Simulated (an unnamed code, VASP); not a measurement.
# One calculation of Re3RuAu, two programs

```xyz
5
Lattice="4.7094 0.0000 0.0000 0.0000 4.7094 0.0000 0.0000 0.0000 4.7094" Properties=species:S:1:pos:R:3 pbc="T T T"
Re    2.3547    2.3547    0.0000
Re    0.0000    2.3547    2.3547
Re    2.3547    0.0000    2.3547
Ru    0.0000    0.0000    0.0000
Au    2.3547    2.3547    2.3547
```

Change from the starting cell: species swapped into the SrCoO3 type (Pm-3m, No. 221).

Alike in both runs: functional PBE; k mesh 8 × 8 × 8; occupations gaussian, width 0.1 eV; no spin polarisation.

The unnamed code relaxed the structure, and its values are those at the end. VASP's run is a single point on that final structure, the one shown.

|  | VASP | unnamed code |
| --- | --- | --- |
| version | VASP 6.6.1 | unnamed code |
| potentials or method | VASP PAW PBE potentials, release 64 (Re, Ru_pv, Au) | scalar-relativistic, plane waves, PAW |
| plane-wave cutoff (eV) | 520 | 420 |
| valence electrons in the cell | 46 | 80 |

|  | VASP | unnamed code | unnamed code less VASP |
| --- | --- | --- | --- |
| gap on the k mesh at the Fermi level (eV) | none | none | - |
| pressure (GPa) | -0.8 | 0.0 | +0.75 |

A gap of «none» marks a metal or a gap that the smearing closes. The functional is the same, so the differences come from potentials, cutoffs and numerics. The two sets of potentials don't hold the same shells in valence.

Spin-orbit coupling is left out, which matters for the levels of Au, Re.

Time and hardware:

|  | unnamed code | VASP |
| --- | --- | --- |
| wall time | 28 s | not given |
| run on | 1 thread | 1 core |
| processor | Intel Xeon Platinum 8375C (Ice Lake) | AMD EPYC 9R45 (Zen 5) |
| launch command | `dft run input.yaml --threads 1 --pin off --max-ram 2048MiB --backend cpu --events-out ev --progress --plain --runs-dir out` | `mpirun -np 1 vasp_std > vasp.out` |

Each time is that of a single run on a host shared with other jobs, which can slow it. The unnamed code's time covers its whole relaxation, of 4 steps. The unnamed code was a development build.
